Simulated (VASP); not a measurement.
Level of theory: r2SCAN meta-GGA, VASP's PBE PAW potentials (set 64) (plane waves; VASP).

Gaps are without spin-orbit coupling.

- volume per atom: 32.19 Å^3/atom
- band gap (over mesh and band path): 0.95 eV
- smallest direct gap (over mesh and band path): 0.95 eV

Question: Which relaxed crystal gives these values?
A. SiO2, R32 (155)
B. AlInSb2, P-4m2 (115)
C. Tl2MoO4, P-3m1 (164)
D. CaCl2, P4_2/mnm (136)

Answer: B, AlInSb2, P-4m2 (115)
